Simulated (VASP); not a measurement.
# Settings for GeCH₆: molecular dynamics at constant energy

GeCH₆, molecule in box, 8 atoms in the cell. PBE, molecular dynamics; PAW potentials C, Ge_d, H (PBE set). VASP 6.6.1.

Wanted: spread of the conserved energy within 1 meV/atom.

Ensemble: NVE; Starting temperature (K): 1000; Hydrogen mass (amu): natural.

POSCAR:
```
GeH6C
1.0
   13.0000000000      0.0000000000      0.0000000000
    0.0000000000     12.0000000000      0.0000000000
    0.0000000000      0.0000000000     13.0000000000
C Ge H
1 1 6
Direct
    0.4606615400      0.5321500000      0.4223500000
    0.5074153800      0.5011333300      0.5622038500
    0.3784153800      0.5499750000      0.4219576900
    0.5014076900      0.6039750000      0.3910423100
    0.4749923100      0.4605083300      0.3727653800
    0.4869384600      0.6019750000      0.6324653800
    0.6235846200      0.4763250000      0.5630500000
    0.4502923100      0.3995250000      0.6064653800
```

## Time step (fs)

| Time step (fs) | Spread of the conserved energy (meV/atom) | Time (s) |
|---|---|---|
| 3 | no result | 97 |
| 2 | 10.0 | 96 |
| 1.5 | 4.9 | 117 |
| 1 | 2.1 | 128 |
| 0.75 | 1.2 | 144 |
| 0.5 | 0.5 | 188 |
| 0.25 (reference) | 0.1 | 320 |

Chosen: 0.5, the loosest value from which every tighter one stays within the tolerance.

## All choices together

| Input | Spread of the conserved energy (meV/atom) | Time (s) |
|---|---|---|
| chosen settings | 0.5 | 188 |
| reference settings throughout | 0.1 | 320 |

The tolerance is met.

## The input

INCAR:
```
SYSTEM = GeH6C
  GGA = PE
  PREC = Normal
  ENCUT = 400
  EDIFF = 1E-6
  NELMIN = 4
  NELM = 60
  ALGO = Normal
  LREAL = Auto
  LASPH = .TRUE.
  ISMEAR = 0
  SIGMA = 0.05
  ISYM = 0
  LWAVE = .FALSE.
  LCHARG = .FALSE.
  IBRION = 0
  NSW = 80
  POTIM = 0.5
  TEBEG = 1000
  MDALGO = 1
  ANDERSEN_PROB = 0.0
  ISIF = 0
  RANDOM_SEED = 13507 0 0
  NCORE = 4
```

KPOINTS:
```
k-points
0
Gamma
  1 1 1
```

Commands:
```
cat potpaw_PBE.64/C/POTCAR potpaw_PBE.64/Ge_d/POTCAR potpaw_PBE.64/H/POTCAR > POTCAR
mpirun -np 4 vasp_gam > vasp.out
```

Limits: 40 fs of 8 atoms are too short for converged averages; so short a run can't show a slow drift of the energy.

The chosen input took VASP 6.6.1 188 s on 4 cores (Intel Xeon 6975P-C (Granite Rapids)), a shared host.
